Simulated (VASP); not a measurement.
# In2Bi: structure and properties in VASP, part 2 of 6

How well does r2SCAN reproduce what experiment finds for In2Bi? The cell is relaxed first, and properties follow on it. The start is a cell from a database of measured crystal structures.

VASP 6.6.1; r2SCAN; plane waves and PAW (In_d, Bi_d).

Still holding for the runs below: The k-mesh is coarse for a metal.

So far. Step 3 (Full relaxation (r2SCAN)): It ends with forces that vanish by symmetry and a pressure of -0.01 GPa. The volume lies +2.2 % from that of the database's start.

## (4) Second relaxation

The basis stayed that of the start cell while the cell moved. A rerun from the cell reached resets it; the error of the finite cutoff stays.

INCAR

```
SYSTEM = In2Bi
PREC = Accurate
ENCUT = 400
EDIFF = 1E-06
NELM = 100
ISMEAR = 1
SIGMA = 0.2
LREAL = .FALSE.
ALGO = Normal
METAGGA = R2SCAN
LASPH = .TRUE.
NBANDS = 50
LORBIT = 11
LWAVE = .FALSE.
LCHARG = .FALSE.
KPAR = 4
IBRION = 2
NSW = 60
ISIF = 3
EDIFFG = -0.01
```

POSCAR

```
In2Bi
1.0
    5.4259429422      0.0000000000      0.0000000000
   -2.7129714711      4.6990044274      0.0000000000
    0.0000000000      0.0000000000      6.8060558149
In Bi
4 2
Direct
    0.0000000000      0.0000000000      0.0000000000
    0.0000000000      0.0000000000      0.5000000000
    0.3333333333      0.6666666667      0.7500000000
    0.6666666667      0.3333333333      0.2500000000
    0.3333333333      0.6666666667      0.2500000000
    0.6666666667      0.3333333333      0.7500000000
```

KPOINTS

```
Automatic mesh
0
Gamma
5 5 4
0 0 0
```

Potentials, in the order of the species: In_d and Bi_d (PBE family, release 64).

Command:

```bash
$ mpirun -np 4 vasp_std
```

Log:

```text
[banner, memory and clock lines left out]
running    4 mpi-ranks, on    1 nodes
 distrk:  each k-point on    1 cores,    4 groups
 distr:  one band on    1 cores,    1 groups

 POSCAR found type information on POSCAR InBi
 POSCAR found :  2 types and       6 ions
 [... a notice as in an earlier step ...]

 LDA part: xc-table for (None), standard interpolation
 POSCAR, INCAR and KPOINTS ok, starting setup
 FFT: planning ... GRIDC
 FFT: planning ... GRID_SOFT
 FFT: planning ... GRID
 WAVECAR not read
 entering main loop
       N       E                     dE             d eps       ncg     rms          rms(c)
DAV:   1     0.689368311877E+03    0.68937E+03   -0.35272E+04  1500   0.189E+03
DAV:   2    -0.107043105273E+03   -0.79641E+03   -0.78295E+03  1500   0.527E+02
DAV:   3    -0.217435442738E+03   -0.11039E+03   -0.10781E+03  1640   0.224E+02
DAV:   4    -0.223722612062E+03   -0.62872E+01   -0.62271E+01  1752   0.567E+01
DAV:   5    -0.224113212716E+03   -0.39060E+00   -0.39028E+00  2484   0.112E+01    0.650E+00
DAV:   6    -0.207189603965E+03    0.16924E+02   -0.66495E+00  1838   0.307E+01    0.270E+00
DAV:   7    -0.207156645495E+03    0.32958E-01   -0.15981E-01  1724   0.357E+00    0.175E+00
DAV:   8    -0.207178142494E+03   -0.21497E-01   -0.85409E-02  1656   0.235E+00    0.613E-01
DAV:   9    -0.207178302811E+03   -0.16032E-03   -0.19153E-02  2134   0.153E+00    0.403E-01
DAV:  10    -0.207178007067E+03    0.29574E-03   -0.12912E-03  1984   0.378E-01    0.310E-01
DAV:  11    -0.207177729277E+03    0.27779E-03   -0.20632E-03  1880   0.519E-01    0.127E-01
DAV:  12    -0.207177744237E+03   -0.14960E-04   -0.25079E-04  1766   0.239E-01    0.338E-02
DAV:  13    -0.207177748828E+03   -0.45910E-05   -0.35610E-05  1758   0.655E-02    0.213E-02
DAV:  14    -0.207177749578E+03   -0.75039E-06   -0.78974E-06  1746   0.225E-02
   1 F= -.20717775E+03 E0= -.20717928E+03  d E =-.207178E+03
 curvature:   0.00 expect dE= 0.000E+00 dE for cont linesearch  0.000E+00
 trial: gam= 0.00000 g(F)=  0.115E-45 g(S)=  0.961E-04 ort = 0.000E+00 (trialstep = 0.100E+01)
 search vector abs. value=  0.961E-04
 bond charge predicted
       N       E                     dE             d eps       ncg     rms          rms(c)
DAV:   1    -0.207178947322E+03   -0.11985E-02   -0.37215E-02  1856   0.195E+00    0.211E-01
DAV:   2    -0.207177909897E+03    0.10374E-02   -0.26328E-03  1810   0.588E-01    0.881E-02
DAV:   3    -0.207177702361E+03    0.20754E-03   -0.69144E-04  2054   0.281E-01    0.480E-02
DAV:   4    -0.207177705598E+03   -0.32369E-05   -0.46327E-05  1668   0.540E-02    0.230E-02
DAV:   5    -0.207177707579E+03   -0.19805E-05   -0.11445E-05  2016   0.315E-02    0.571E-03
DAV:   6    -0.207177707843E+03   -0.26408E-06   -0.29118E-06  1084   0.134E-02
   2 F= -.20717771E+03 E0= -.20717924E+03  d E =0.417353E-04
[...]
3 F= -.20717774E+03 E0= -.20717927E+03  d E =0.108460E-04
[...]
4 F= -.20717774E+03 E0= -.20717928E+03  d E =0.477653E-05
[...]
5 F= -.20717775E+03 E0= -.20717928E+03  d E =0.229008E-05
[...]
6 F= -.20717777E+03 E0= -.20717930E+03  d E =-.268703E-04
 trial-energy change:   -0.000027  1 .order   -0.000024   -0.000037   -0.000011
 step:   0.6514(harm=  0.6514)  dis= 0.00000  next Energy=  -207.177774 (dE=-0.265E-04)
 bond charge predicted
       N       E                     dE             d eps       ncg     rms          rms(c)
DAV:   1    -0.207177809689E+03   -0.35131E-04   -0.12897E-03  1688   0.211E-01    0.292E-02
DAV:   2    -0.207177788095E+03    0.21594E-04   -0.53126E-05  1892   0.748E-02    0.188E-02
DAV:   3    -0.207177777000E+03    0.11095E-04   -0.20788E-05  1762   0.439E-02    0.329E-03
DAV:   4    -0.207177777439E+03   -0.43915E-06   -0.59484E-06  1458   0.198E-02
   7 F= -.20717778E+03 E0= -.20717931E+03  d E =-.301507E-04
 curvature:  -0.71 expect dE=-0.330E-04 dE for cont linesearch -0.918E-07
 trial: gam=-0.01427 g(F)=  0.304E-44 g(S)=  0.466E-04 ort =-0.479E-05 (trialstep = 0.490E+00)
 search vector abs. value=  0.467E-04
 reached required accuracy - stopping structural energy minimisation
```

Elapsed: 3.8 min, on 4 MPI ranks of Intel Xeon Platinum 8488C (Sapphire Rapids), shared host; peak memory 1.1 GiB.

OUTCAR, selected parts (step 4):

```text
  LATTYP: Found a hexagonal cell.
 ALAT       =     5.4259429422
 C/A-ratio  =     1.2543544758

 Found     15 irreducible k-points:

   ENCUT  =  400.0 eV  29.40 Ry    5.42 a.u.   8.85  8.85 11.10*2*pi/ulx,y,z

   NELECT =      82.0000    total number of electrons

 E-fermi :   7.2278

 k-point     1 :       0.0000    0.0000    0.0000
  band No.  band energies     occupation
    ...
     40       5.4221      2.00000
     41       6.7232      2.00209
     42       6.9525      2.06518
     43       6.9525      2.06519
     44       7.2489      0.82273
     45       7.6954     -0.00464
     46       9.4153     -0.00000
     47       9.4154     -0.00000
     48       9.8410     -0.00000
     49       9.8410     -0.00000
    ...

 k-point     2 :       0.2000    0.0000    0.0000
  band No.  band energies     occupation
    ...
     38       5.4957      2.00000
     39       5.8011      2.00000
     40       5.9306      2.00000
     41       6.4676      2.00000
     42       6.4744      2.00000
     43       7.4988     -0.06656
     44       7.6847     -0.00574
     45       8.9858     -0.00000
     46       9.1113     -0.00000
     47      10.4122     -0.00000
    ...

  Total        0.0467590      0.0467590      0.0376434      0.0000000      0.0000000      0.0000000
  in kB        0.4317601      0.4317601      0.3475892      0.0000000      0.0000000      0.0000000
  external PRESSURE =       0.4037031 kB  Pullay stress =       0.0000000 kB

  energy-cutoff  :      400.00
  volume of cell :      173.51
      direct lattice vectors                 reciprocal lattice vectors
     5.423824812 -0.000000000 -0.000000000     0.184371737  0.106447072 -0.000000000
    -2.711912406  4.697170073 -0.000000000    -0.000000000  0.212894144 -0.000000000
     0.000000000  0.000000000  6.810699738     0.000000000  0.000000000  0.146827791

 POSITION                                       TOTAL-FORCE (eV/Angst)
 -----------------------------------------------------------------------------------
      0.00000      0.00000     -0.00000         0.000000      0.000000      0.000000
      0.00000      0.00000      3.40535         0.000000     -0.000000      0.000000
     -0.00000      3.13145      5.10802        -0.000000      0.000000      0.000000
      2.71191      1.56572      1.70267         0.000000     -0.000000      0.000000
     -0.00000      3.13145      1.70267         0.000000     -0.000000      0.000000
      2.71191      1.56572      5.10802         0.000000      0.000000      0.000000
 -----------------------------------------------------------------------------------
    total drift:                               -0.000000      0.000000     -0.000000

  FREE ENERGIE OF THE ION-ELECTRON SYSTEM (eV)
  ---------------------------------------------------
  free  energy   TOTEN  =      -207.1777774387 eV

  energy  without entropy=     -207.1823677463  energy(sigma->0) =     -207.17930754

 total charge
# of ion       s       p       d       tot
------------------------------------------
    1        1.066   0.388   9.846  11.300
    2        1.066   0.388   9.846  11.300
    3        0.991   0.510   9.851  11.353
    4        0.991   0.510   9.851  11.353
    5        1.480   1.409   9.899  12.787
    6        1.480   1.409   9.899  12.787
--------------------------------------------------
tot          7.074   4.613  59.192  70.879

[... 6 parts as in an earlier step ...]

[... 6 further parts left out ...]
```

Little changed from the start: no atom moved by 0.005 Å and no cell edge by 0.1 %.

Numbers from this step:

```yaml
free_energy_toten: -207.1778 eV
energy_at_zero_smearing: -207.1793 eV
fermi_energy: 7.228 eV
pressure: 0.04037 GPa
scf_cycles_over_all_ionic_steps: 45
```

It ends with forces that vanish by symmetry and a pressure of 0.04 GPa. The volume moved by under 0.01 %, so the volume is settled.

## (5) Single point with fields (r2SCAN)

A single point on the relaxed cell gives a clean self-consistent state, with density, ELF and potential written out.

Changes to INCAR since step 4:

```diff
@@ -14,7 +14,5 @@
 LWAVE = .FALSE.
-LCHARG = .FALSE.
-KPAR = 4
-IBRION = 2
-NSW = 60
-ISIF = 3
-EDIFFG = -0.01
+LCHARG = .TRUE.
+ISIF = 2
+LELF = .TRUE.
+LVHAR = .TRUE.
```

Changes to POSCAR since step 4:

```diff
@@ -2,5 +2,5 @@
 1.0
-    5.4259429422      0.0000000000      0.0000000000
-   -2.7129714711      4.6990044274      0.0000000000
-    0.0000000000      0.0000000000      6.8060558149
+    5.4238248116      0.0000000000      0.0000000000
+   -2.7119124058      4.6971700725      0.0000000000
+    0.0000000000      0.0000000000      6.8106997384
 In Bi
```

KPOINTS is that of step 4.

Command:

```bash
$ mpirun -np 4 vasp_std
```

Log:

```text
[banner, memory and clock lines left out]
running    4 mpi-ranks, on    1 nodes
 distrk:  each k-point on    4 cores,    1 groups
 distr:  one band on    1 cores,    4 groups

 POSCAR found type information on POSCAR InBi
 POSCAR found :  2 types and       6 ions
 [... a notice as in an earlier step ...]

 LDA part: xc-table for (None), standard interpolation
|                                                                             |
|           W    W    AA    RRRRR   N    N  II  N    N   GGGG   !!!           |
|           W    W   A  A   R    R  NN   N  II  NN   N  G    G  !!!           |
|           W    W  A    A  R    R  N N  N  II  N N  N  G       !!!           |
|           W WW W  AAAAAA  RRRRR   N  N N  II  N  N N  G  GGG   !            |
|           WW  WW  A    A  R   R   N   NN  II  N   NN  G    G                |
|           W    W  A    A  R    R  N    N  II  N    N   GGGG   !!!           |
|                                                                             |
|     The number of bands has been changed from the values supplied in        |
|     The orbitals not found in the WAVECAR file will be initialized with     |
|     random numbers, which is usually adequate. For correlated               |
|     calculations, however, you should redo the groundstate calculation.     |
|     I found NBANDS = 50. Now, NBANDS = 52.                                  |
|                                                                             |

 POSCAR, INCAR and KPOINTS ok, starting setup
 FFT: planning ... GRIDC
 FFT: planning ... GRID_SOFT
 FFT: planning ... GRID
 WAVECAR not read
 entering main loop
       N       E                     dE             d eps       ncg     rms          rms(c)
DAV:   1     0.691404692255E+03    0.69140E+03   -0.35017E+04  1560   0.182E+03
DAV:   2    -0.107940959444E+03   -0.79935E+03   -0.78364E+03  1560   0.511E+02
DAV:   3    -0.217648011411E+03   -0.10971E+03   -0.10730E+03  1768   0.216E+02
DAV:   4    -0.223724810621E+03   -0.60768E+01   -0.60417E+01  1804   0.546E+01
DAV:   5    -0.224113010273E+03   -0.38820E+00   -0.38812E+00  2632   0.108E+01    0.655E+00
DAV:   6    -0.207189725825E+03    0.16923E+02   -0.65800E+00  1888   0.295E+01    0.270E+00
DAV:   7    -0.207156736538E+03    0.32989E-01   -0.15606E-01  1816   0.345E+00    0.174E+00
DAV:   8    -0.207178071225E+03   -0.21335E-01   -0.83700E-02  1696   0.225E+00    0.614E-01
DAV:   9    -0.207178364675E+03   -0.29345E-03   -0.18934E-02  2204   0.146E+00    0.398E-01
DAV:  10    -0.207177992691E+03    0.37198E-03   -0.14428E-03  2036   0.400E-01    0.285E-01
DAV:  11    -0.207177769475E+03    0.22322E-03   -0.18805E-03  1964   0.452E-01    0.102E-01
DAV:  12    -0.207177778132E+03   -0.86565E-05   -0.21286E-04  1840   0.210E-01    0.298E-02
DAV:  13    -0.207177783239E+03   -0.51073E-05   -0.33137E-05  1752   0.633E-02    0.166E-02
DAV:  14    -0.207177783501E+03   -0.26254E-06   -0.77994E-06  1908   0.196E-02
   1 F= -.20717778E+03 E0= -.20717931E+03  d E =0.459100E-02
```

Elapsed: 68 s, on 4 MPI ranks; peak memory 0.7 GiB; 3.7 min of CPU time.

From OUTCAR (step 5):

```text
  LATTYP: Found a hexagonal cell.
 ALAT       =     5.4238248116
 C/A-ratio  =     1.2557005388

 Found     15 irreducible k-points:

   k-points           NKPTS =     15   k-points in BZ     NKDIM =     15   number of bands    NBANDS=     52

   ENCUT  =  400.0 eV  29.40 Ry    5.42 a.u.   8.84  8.84 11.11*2*pi/ulx,y,z

   NELECT =      82.0000    total number of electrons

 E-fermi :   7.2279

 k-point     1 :       0.0000    0.0000    0.0000
  band No.  band energies     occupation
    ...
     40       5.4221      2.00000
     41       6.7234      2.00209
     42       6.9525      2.06516
     43       6.9525      2.06517
     44       7.2491      0.82122
     45       7.6955     -0.00463
     46       9.4153     -0.00000
     47       9.4153     -0.00000
     48       9.8411     -0.00000
     49       9.8411     -0.00000
    ...

 k-point     2 :       0.2000   -0.0000    0.0000
  band No.  band energies     occupation
    ...
     38       5.4957      2.00000
     39       5.8011      2.00000
     40       5.9307      2.00000
     41       6.4677      2.00000
     42       6.4746      2.00000
     43       7.4989     -0.06656
     44       7.6847     -0.00575
     45       8.9859     -0.00000
     46       9.1113     -0.00000
     47      10.4122     -0.00000
    ...

  Total       -0.0107021     -0.0107021     -0.0124064      0.0000000     -0.0000000      0.0000000
  in kB       -0.0988204     -0.0988204     -0.1145572      0.0000000     -0.0000000      0.0000000
  external PRESSURE =      -0.1040660 kB  Pullay stress =       0.0000000 kB

  energy-cutoff  :      400.00
  volume of cell :      173.51
      direct lattice vectors                 reciprocal lattice vectors
     5.423824812  0.000000000  0.000000000     0.184371737  0.106447072  0.000000000
    -2.711912406  4.697170072  0.000000000     0.000000000  0.212894144  0.000000000
     0.000000000  0.000000000  6.810699738     0.000000000  0.000000000  0.146827791

 POSITION                                       TOTAL-FORCE (eV/Angst)
 -----------------------------------------------------------------------------------
      0.00000      0.00000      0.00000        -0.000000      0.000000     -0.000000
      0.00000      0.00000      3.40535        -0.000000      0.000000     -0.000000
     -0.00000      3.13145      5.10802         0.000000     -0.000000     -0.000000
      2.71191      1.56572      1.70267        -0.000000      0.000000     -0.000000
     -0.00000      3.13145      1.70267         0.000000      0.000000      0.000000
      2.71191      1.56572      5.10802        -0.000000     -0.000000      0.000000
 -----------------------------------------------------------------------------------
    total drift:                               -0.000000      0.000000     -0.000000

  FREE ENERGIE OF THE ION-ELECTRON SYSTEM (eV)
  ---------------------------------------------------
  free  energy   TOTEN  =      -207.1777835014 eV

  energy  without entropy=     -207.1823745017  energy(sigma->0) =     -207.17931383

[... 4 parts as in an earlier step ...]

[... 7 further parts left out ...]
```

Numbers from this step:

| Quantity | Value |
| --- | --- |
| SCF cycles | 14 |
| bands | 52 |
| pressure | -0.01041 GPa |

Valence electrons inside each PAW sphere by angular momentum. Sphere charges, by row:

```
atom  s (e)  p (e)  d (e)  tot (e)
 In1  1.066  0.388  9.846     11.3
 In2  1.066  0.388  9.846     11.3
 In3  0.991   0.51  9.851    11.35
 In4  0.991   0.51  9.851    11.35
 Bi5   1.48  1.409  9.899    12.79
 Bi6   1.48  1.409  9.899    12.79
```

Valence density in the ac plane at fractional y = 0.333, with atoms of In and Bi within 0.2 Å of it. It is the smooth field of the valence electrons, not physical close to the nuclei.

Values in units of 1e0 e/Å³, 18 rows by 15 columns, each cell a mean:
```
0.1 0.1 0.1 0.1 0.1 0.1 0.1 0.1 0.2 0.2 0.2 0.2 0.1 0.1 0.1
0.1 0.1 0.1 0.1 0.1 0.1 0.1 0.2 0.4 0.6 0.6 0.5 0.3 0.1 0.1
0.1 0.1 0.1 0.1 0.1 0.1 0.2 0.4 1.1 2.4 2.8 1.7 0.7 0.2 0.1
0.1 0.1 0.1 0.1 0.1 0.1 0.2 0.6 2.6 6.2 7.4 4.4 1.4 0.4 0.2
0.1 0.1 0.1 0.1 0.1 0.1 0.2 0.7 3.1 7.5 8.9 5.3 1.6 0.4 0.2
0.1 0.1 0.1 0.1 0.1 0.1 0.2 0.5 1.7 4.1 4.9 2.9 1.0 0.3 0.1
0.1 0.1 0.1 0.1 0.1 0.1 0.1 0.3 0.6 1.2 1.4 0.9 0.4 0.2 0.1
0.1 0.1 0.1 0.1 0.1 0.1 0.1 0.1 0.2 0.3 0.4 0.3 0.2 0.1 0.1
0.1 0.1 0.1 0.1 0.1 0.1 0.1 0.1 0.1 0.2 0.2 0.1 0.1 0.1 0.1
0.1 0.1 0.1 0.1 0.1 0.1 0.1 0.1 0.1 0.2 0.2 0.1 0.1 0.1 0.1
0.1 0.1 0.1 0.1 0.1 0.1 0.1 0.1 0.2 0.4 0.5 0.3 0.2 0.1 0.1
0.1 0.1 0.1 0.1 0.1 0.1 0.1 0.3 0.8 2.2 2.6 1.5 0.5 0.2 0.1
0.1 0.1 0.1 0.1 0.1 0.1 0.2 0.4 2.3 6.5 8.0 4.4 1.1 0.3 0.1
0.1 0.1 0.1 0.1 0.1 0.1 0.2 0.5 2.9 8.2 9.9 5.5 1.4 0.3 0.1
0.1 0.1 0.1 0.1 0.1 0.1 0.1 0.3 1.5 4.2 5.1 2.8 0.7 0.2 0.1
0.1 0.1 0.1 0.1 0.1 0.1 0.1 0.2 0.4 0.9 1.0 0.6 0.3 0.1 0.1
0.1 0.1 0.1 0.1 0.1 0.1 0.1 0.1 0.2 0.2 0.2 0.2 0.1 0.1 0.1
0.1 0.1 0.1 0.1 0.1 0.1 0.1 0.1 0.1 0.1 0.1 0.1 0.1 0.1 0.1
```
Columns run along a (5.4 Å), rows up along c (6.8 Å). Atoms in or near the plane, at fractional coordinates: In at (0.67, 0.25), Bi at (0.67, 0.75).

Electrostatic potential energy in the ac plane at fractional y = 0.333, with atoms of In and Bi within 0.2 Å of it. With pseudopotentials it is smooth inside the atoms' cores, unlike the true potential.

Values in eV, 18 rows by 15 columns, each cell a mean:
```
  2   1   1   1   2   2   2   2   0  -1  -1   0   1   2   2
  2   2   1   1   2   2   2  -1  -5 -14 -16  -9  -3   1   2
  2   2   1   1   2   2   0  -6 -31 -58 -64 -46 -17  -2   1
  2   1   1   1   2   1  -2 -17 -61 -86 -88 -78 -39  -6   0
  2   1   1   1   1   1  -2 -20 -67 -88 -89 -83 -44  -8   0
  2   1   1   1   2   1  -1 -11 -47 -76 -81 -65 -28  -4   1
  2   2   1   1   2   2   1  -3 -15 -33 -37 -25  -8  -1   2
  2   2   1   1   2   2   2   1  -1  -4  -5  -3   0   2   2
  2   1   1   1   2   2   2   2   1   1   0   1   2   2   2
  2   1   1   1   2   2   2   2   1   0   0   0   1   2   2
  2   2   1   1   2   2   2   0  -4 -11 -13  -7  -2   1   2
  2   1   1   1   2   2   0  -4 -24 -48 -53 -38 -13  -1   1
  2   1   1   1   1   1  -1 -12 -51 -81 -85 -69 -31  -4   1
  1   1   1   1   1   1  -1 -15 -57 -86 -89 -76 -36  -5   0
  2   1   1   1   2   2   0  -8 -39 -68 -74 -56 -22  -3   1
  2   2   1   1   2   2   1  -1 -11 -26 -30 -19  -5   0   2
  2   2   1   1   2   2   2   1  -1  -2  -3  -1   0   2   2
  2   1   1   1   2   2   2   2   2   1   1   1   2   2   2
```
Columns run along a (5.4 Å; values clipped at the 3rd and 97th percentile), rows up along c (6.8 Å). Atoms in or near the plane, at fractional coordinates: In at (0.67, 0.25), Bi at (0.67, 0.75).

ELF in the ac plane at fractional y = 0.333, with atoms of In and Bi within 0.2 Å of it. It is the smooth field of the valence electrons, not physical close to the nuclei.

Ten even steps from '0' (0.05) to '9' (0.54), each cell a mean:
```
123321247888631
222222478999863
322234689879975
433335798445976
433345797464986
333334689557976
222223579999864
222222368898742
123321135776421
223321124444321
233322234454432
334433445334544
445544453001545
455555452000445
444444454102544
333333345555443
233321134444321
123321124555311
```
Columns run along a (5.4 Å), rows up along c (6.8 Å). Atoms in or near the plane, at fractional coordinates: In at (0.67, 0.25), Bi at (0.67, 0.75).

In this run the pressure is -0.01 GPa, small enough to go on.

(Part 2 of 6 ends here.)

[Lines on the potential files, build, host, timing and source positions are cut from VASP's logs without a mark.]

[Logs are printed without paths, hosts, clocks, repeated set-up lines and the standing remarks that a program may print on its own settings, such as how far it seeks lower states.]

[Hosts, paths, dates, database ids (printed as entryN), source tags and the programs' standing remarks are cut or masked in the printed files.]

[A measured line is paired with the nearest computed mode of its activity, which favours agreement.]

[In band tables of VASP the shares of atoms and orbitals are scaled to a sum of 1 inside the atoms' spheres.]
